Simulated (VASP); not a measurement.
# CaSi6 (P1) in VASP: single point with r2SCAN

Aim: the single point of CaSi6 with r2SCAN.

Program: VASP 6.6.1. These are calculated values, not measurements. Logs are shortened: lines on timing, memory, paths and dates and some standing lists are left out, and cuts for length are marked.

### Step 1. Starting point

The typed cell holds 7 atoms: a = 5.006 Å, b = 4.939 Å, c = 4.968 Å, α = 88.84°, β = 89.21°, γ = 89.52°.

The cell was built by a generator and needn't be a form met in nature.

### Step 2. Single point, r2SCAN

POSCAR reads:

```
CaSi6
1.0
    5.0059720900      0.0207052100      0.0342202700
    0.0207052100      4.9383026900      0.0499465100
    0.0342202700      0.0499465100      4.9675945900
Ca Si
1 6
Direct
    0.5116620000      0.4992190000      0.4841630000
    0.0390660000      0.0004240000      0.3011590000
    0.9785450000      0.9987590000      0.7120790000
    0.3320740000      0.9872510000      0.9911190000
    0.7296120000      0.9831670000      0.0395750000
    0.9852460000      0.2789280000      0.9938860000
    0.0187580000      0.7221500000      0.0312500000
```

INCAR.step1 reads:

```
PREC = Accurate ; ENCUT = 520
ISMEAR = -1 ; SIGMA = 0.0869
LREAL = F ; LASPH = T
NELM = 100 ; NBANDS = 26
GGA = PE ; ALGO = Normal
EDIFF = 1E-4 ; LWAVE = T
LCHARG = F
```

INCAR.step2 reads:

```
PREC = Accurate ; ENCUT = 520
EDIFF = 1E-7 ; ISMEAR = -1
SIGMA = 0.0869 ; LREAL = F
LASPH = T ; NELM = 100
ALGO = Normal ; ISIF = 2
LWAVE = F ; LCHARG = T
METAGGA = R2SCAN ; LMIXTAU = T
LELF = T ; LVHAR = T
NBANDS = 26 ; ISTART = 1
```

KPOINTS reads:

```
Automatic mesh
0
Gamma
  4 4 4
  0.5 0 0
```

Potentials or basis: VASP PAW PBE potentials, release 64 (Ca_sv, Si).

Command:

```bash
$ cat potpaw_PBE.64/Ca_sv/POTCAR potpaw_PBE.64/Si/POTCAR > POTCAR
$ cp INCAR.step1 INCAR
$ mpirun -np 1 vasp_std > vasp.out
$ cp INCAR.step2 INCAR
$ mpirun -np 1 vasp_std > vasp.out
```

OUTCAR:

```text
PREC = Accurate
   ENCUT = 520
   EDIFF = 1E-7
   ISMEAR = -1
   LREAL = F
   LASPH = T
   NELM = 100
   ISIF = 2
   METAGGA = R2SCAN
   ISTART = 1

 ion  position               nearest neighbor table
   1  0.512  0.499  0.484-
   2  0.039  0.000  0.301-   7 1.94   5 2.04   6 2.05   3 2.06   4 2.11   3 2.95
   3  0.979  0.999  0.712-   6 1.99   5 2.04   2 2.06   7 2.08   4 2.26   2 2.95
   4  0.332  0.987  0.991-   5 2.01   7 2.06   2 2.11   6 2.25   3 2.26   5 3.02
   5  0.730  0.983  0.040-   7 1.93   6 1.96   4 2.01   3 2.04   2 2.04   4 3.02
   6  0.985  0.279  0.994-   5 1.96   3 1.99   2 2.05   7 2.21   4 2.25   7 2.76
   7  0.019  0.722  0.031-   5 1.93   2 1.94   4 2.06   3 2.08   6 2.21   6 2.76

  LATTYP: Found a triclinic cell.
 ALAT       =     4.9679635356
 B/A-ratio  =     1.3957300946
 C/A-ratio  =     1.7318268916
 COS(alpha) =     0.0026179591
 COS(beta)  =     0.5810077860
 COS(gamma) =     0.7020874802

  Lattice vectors:

 A1 = (  -0.0342202700,  -0.0499465100,  -4.9675945900)
 A2 = (  -0.0135150600,   4.8883561800,  -4.9176480800)
 A3 = (   4.9510466100,  -4.9675439900,  -4.9833208300)

Analysis of symmetry for initial positions (statically):
=====================================================================
 Subroutine PRICEL returns:
 Original cell was already a primitive cell.

 Routine SETGRP: Setting up the symmetry group for a
 triclinic supercell.

 Subroutine GETGRP returns: Found  1 space group operations
 (whereof  1 operations were pure point group operations)
 out of a pool of  2 trial point group operations.

The static configuration has the point symmetry C_1 .

Analysis of symmetry for dynamics (positions and initial velocities):
=====================================================================
 Subroutine PRICEL returns:
 Original cell was already a primitive cell.

 Routine SETGRP: Setting up the symmetry group for a
 triclinic supercell.

 Subroutine GETGRP returns: Found  1 space group operations
 (whereof  1 operations were pure point group operations)
 out of a pool of  2 trial point group operations.

The dynamic configuration has the point symmetry C_1 .

 Subroutine INISYM returns: Found  1 space group operations
 (whereof  1 operations are pure point group operations),
 and found     1 'primitive' translations

----------------------------------------------------------------------------------------

                                     Primitive cell

  volume of cell :     122.7836

  direct lattice vectors                    reciprocal lattice vectors
     5.005972090  0.020705210  0.034220270     0.199774159 -0.000823774 -0.001367902
     0.020705210  4.938302690  0.049946510    -0.000823774  0.202522717 -0.002030583
     0.034220270  0.049946510  4.967594590    -0.001367902 -0.002030583  0.201334512

  length of vectors
     5.006131870  4.938598669  4.967963536     0.199780541  0.202534572  0.201349398

  position of ions in fractional coordinates (direct lattice)
     0.511662000  0.499219000  0.484163000
     0.039066000  0.000424000  0.301159000
     0.978545000  0.998759000  0.712079000
     0.332074000  0.987251000  0.991119000
     0.729612000  0.983167000  0.039575000
     0.985246000  0.278928000  0.993886000
     0.018758000  0.722150000  0.031250000

  ion indices of the primitive-cell ions
   primitive index   ion index
                 1           1
                 2           2
                 3           3
                 4           4
                 5           5
                 6           6
                 7           7

----------------------------------------------------------------------------------------

 KPOINTS: Automatic mesh

Automatic generation of k-mesh.
 Grid dimensions read from file:
 generate k-points for:    4    4    4

 Generating k-lattice:

  Cartesian coordinates                     Fractional coordinates (reciprocal lattice)
     0.049943540 -0.000205943 -0.000341975     0.250000000  0.000000000  0.000000000
    -0.000205943  0.050630679 -0.000507646     0.000000000  0.250000000  0.000000000
    -0.000341975 -0.000507646  0.050333628     0.000000000  0.000000000  0.250000000

  Length of vectors
     0.049945135  0.050633643  0.050337349

  Shift w.r.t. Gamma in fractional coordinates (k-lattice)
     0.500000000  0.000000000  0.000000000

 Subroutine IBZKPT returns following result:
 ===========================================

 Found     32 irreducible k-points:

 Following reciprocal coordinates:
            Coordinates               Weight
  0.125000  0.000000  0.000000      2.000000
  0.375000  0.000000  0.000000      2.000000
  0.125000  0.250000  0.000000      2.000000
  0.375000  0.250000  0.000000      2.000000
 -0.375000  0.250000  0.000000      2.000000
 -0.125000  0.250000  0.000000      2.000000
[... 16 lines left out ...]
 -0.375000 -0.250000  0.250000      2.000000
 -0.125000 -0.250000  0.250000      2.000000
 [... further k-points ...]
   k-points           NKPTS =     32   k-points in BZ     NKDIM =     32   number of bands    NBANDS=     26
   number of dos      NEDOS =    301   number of ions     NIONS =      7
   total plane-waves  NPLWV =  64000
   dimension x,y,z NGX =    40 NGY =   40 NGZ =   40
   dimension x,y,z NGXF=    80 NGYF=   80 NGZF=   80
   ions per type =               1   6
   NGX,Y,Z   is equivalent  to a cutoff of  13.28, 13.47, 13.39 a.u.
   NGXF,Y,Z  is equivalent  to a cutoff of  26.57, 26.93, 26.77 a.u.
 SYSTEM =  unknown system
   PREC   = accura    normal or accurate (medium, high low for compatibility)
   ISTART =      1    job   : 0-new  1-cont  2-samecut
   ICHARG =      0    charge: 1-file 2-atom 10-const
   ISPIN  =      1    spin polarized calculation?
   LNONCOLLINEAR =      F non collinear calculations
   LSORBIT =      F    spin-orbit coupling
   LASPH  =      T    aspherical Exc in radial PAW
   ENCUT  =  520.0 eV  38.22 Ry    6.18 a.u.   9.31  9.18  9.24*2*pi/ulx,y,z
   NELM   =    100;   NELMIN=  2; NELMDL=  0     # of ELM steps
   EDIFF  = 0.1E-06   stopping-criterion for ELM
   LREAL  =      F    real-space projection
   EDIFFG = 0.1E-05   stopping-criterion for IOM
   NSW    =      0    number of steps for IOM
   IBRION =     -1    ionic relax: 0-MD 1-quasi-New 2-CG
   NFREE  =      0    steps in history (QN), initial steepest desc. (CG)
   ISIF   =      2    stress and relaxation
   ISYM   =      2    0-nonsym 1-usesym 2-fastsym
   POTIM  = 0.5000    time-step for ionic-motion
   TEBEG  =    0.0;   TEEND  =   0.0 temperature during run
   PSTRESS=    0.0 pullay stress
   NELECT =      34.0000    total number of electrons
   NUPDOWN=      -1.0000    fix difference up-down
   EMIN   =  10.00;   EMAX   =-10.00  energy-range for DOS
   EFERMI =   0.00;   METHOD = LEGACY
   ISMEAR =    -1;   SIGMA  =   0.09  broadening in eV -4-tet -1-fermi 0-gaus
   EFERMI_NEDOS =   21; number of points for ismear=-14 and -15
   IALGO  =     38    algorithm
   IMIX   =      4    mixing-type and parameters
     AMIX     =   0.40;   BMIX     =  1.00
     AMIX_MAG =   1.60;   BMIX_MAG =  1.00
  volume/ion in A,a.u.               =      17.54       118.37
  Fermi-wavevector in a.u.,A,eV,Ry     =   1.067057  2.016446 15.491743  1.138611
  Thomas-Fermi vector in A             =   2.202661
   LORBIT       =      0    0 simple, 1 ext, 2 COOP (PROOUT), +10 PAW based schemes
   METAGGA = R2SCAN    functional components
   LHFCALC =     F    Hartree Fock is set to
   AEXX    =    0.0000 exact exchange contribution
   IVDW    =     0    specifies the selected vdW correction
   LEPSILON=     F    determine dielectric tensor
   LRPA    =     F    only Hartree local field effects (RPA)
 non-spin polarized calculation
  energy-cutoff  :      520.00
  volume of cell :      122.78
 maximum number of plane-waves:      3325
 NGX is ok and might be reduce to    40
   NGX = 19   NGY = 19   NGZ = 19

 number of electron      33.9999999 magnetization

 Free energy of the ion-electron system (eV)
  ---------------------------------------------------
  ext. energy  EPLUGINS =         0.00000000
  ---------------------------------------------------
  free energy    TOTEN  =       -44.79856679 eV

  energy without entropy =      -44.70659848  energy(sigma->0) =      -44.75258263

 E-fermi :   7.9399     XC(G=0): -10.3416

 val. band max:        7.9286360563   @ k =   0.1250  -0.2500   0.2500
 cond. band min:       7.9629178616   @ k =  -0.1250  -0.2500   0.2500
 fundamental gap:      0.0342818052
 Fermi energy:         7.9398712779

 k-point     1 :       0.1250    0.0000    0.0000
  band No.  band energies     occupation
      1     -36.4473      2.00000
      2     -16.5726      2.00000
      3     -16.5394      2.00000
      4     -16.5268      2.00000
      5     -10.1949      2.00000
      6      -3.3315      2.00000
[... 18 lines left out ...]
     25      10.8011      0.00000
     26      10.9110      0.00000

 k-point     2 :       0.3750    0.0000    0.0000
  band No.  band energies     occupation
      1     -36.4472      2.00000
      2     -16.5772      2.00000
      3     -16.5390      2.00000
      4     -16.5263      2.00000
      5     -10.0416      2.00000
      6      -4.5658      2.00000
[... 18 lines left out ...]
     25      11.3893      0.00000
     26      11.8461      0.00000

 k-point     3 :       0.1250    0.2500    0.0000
  band No.  band energies     occupation
      1     -36.4472      2.00000
      2     -16.5722      2.00000
      3     -16.5394      2.00000
      4     -16.5301      2.00000
      5     -10.0987      2.00000
      6      -3.6666      2.00000
[... 572 lines left out ...]
 k-point    23 :      -0.3750   -0.2500    0.2500
  band No.  band energies     occupation
      1     -36.4471      2.00000
      2     -16.5758      2.00000
      3     -16.5415      2.00000
      4     -16.5293      2.00000
      5      -9.8448      2.00000
      6      -4.4277      2.00000
[... 18 lines left out ...]
     25      11.1426      0.00000
     26      11.3840      0.00000

 k-point    24 :      -0.1250   -0.2500    0.2500
  band No.  band energies     occupation
      1     -36.4471      2.00000
      2     -16.5719      2.00000
      3     -16.5421      2.00000
      4     -16.5300      2.00000
      5      -9.9923      2.00000
      6      -3.9897      2.00000
[... 18 lines left out ...]
     25      10.9496      0.00000
     26      11.4968      0.00000

 [... further k-points ...]

------------------------ aborting loop because EDIFF is reached ----------------------------------------

  FORCE on cell =-STRESS in cart. coord.  units (eV):
  Direction    XX          YY          ZZ          XY          YZ          ZX
  --------------------------------------------------------------------------------------
  -------------------------------------------------------------------------------------
  Total       47.5400408     39.6691903     43.4380113      1.0312512      3.6093637     -0.8086146
  in kB      620.3399623    517.6348943    566.8134452     13.4565795     47.0978252    -10.5514409
  external PRESSURE =     568.2627673 kB  Pullay stress =       0.0000000 kB

 VOLUME and BASIS-vectors are now :
 -----------------------------------------------------------------------------
  energy-cutoff  :      520.00
  volume of cell :      122.78
      direct lattice vectors                 reciprocal lattice vectors
     5.005972090  0.020705210  0.034220270     0.199774159 -0.000823774 -0.001367902
     0.020705210  4.938302690  0.049946510    -0.000823774  0.202522717 -0.002030583
     0.034220270  0.049946510  4.967594590    -0.001367902 -0.002030583  0.201334512

 POSITION                                       TOTAL-FORCE (eV/Angst)
 -----------------------------------------------------------------------------------
      2.58827      2.50007      2.44757        -0.042565     -0.018823     -0.072882
      0.20588      0.01794      1.49739         2.920549      2.443520      9.668220
      4.94362      4.98800      3.62069         0.500196     -1.399501     -7.707539
      1.71671      4.93172      4.98415         3.410759      1.538303     -2.319017
      3.67413      4.87226      0.27067       -11.863528     -0.211666      2.131198
      4.97190      1.44747      4.98487         2.530932     11.919906      0.223852
      0.10992      3.56814      0.19195         2.543657    -14.271740     -1.923832
 -----------------------------------------------------------------------------------
    total drift:                                0.000226      0.000146      0.000641

  FREE ENERGIE OF THE ION-ELECTRON SYSTEM (eV)
  ---------------------------------------------------
  free  energy   TOTEN  =       -44.7985667881 eV

  energy  without entropy=      -44.7065984779  energy(sigma->0) =      -44.75258263
```

Wall time 3 min (1 thread of Intel Xeon 6975P-C (Granite Rapids), shared host); peak memory 0.3 GiB.

Results:

```yaml
Free_energy: -44.7986 eV
Pressure: 56.8 GPa
Largest_force: 14.624 eV/Å
Band_gap_on_the_k_mesh: none (metal or under the smearing width)
```

Forces in eV/Å, atoms in the order of the input:
```
Ca   -0.043  -0.019  -0.073
Si    2.921   2.444   9.668
Si    0.500  -1.400  -7.708
Si    3.411   1.538  -2.319
Si  -11.864  -0.212   2.131
Si    2.531  11.920   0.224
Si    2.544 -14.272  -1.924
```

Stress tensor (GPa, compression positive):
```
62.03  1.35 -1.06
 1.35 51.76  4.71
-1.06  4.71 56.68
```

Caveat: the pressure on the cell as given is tens of GPa; the PAW data sets were made with another functional, which shifts forces and pressure a little.
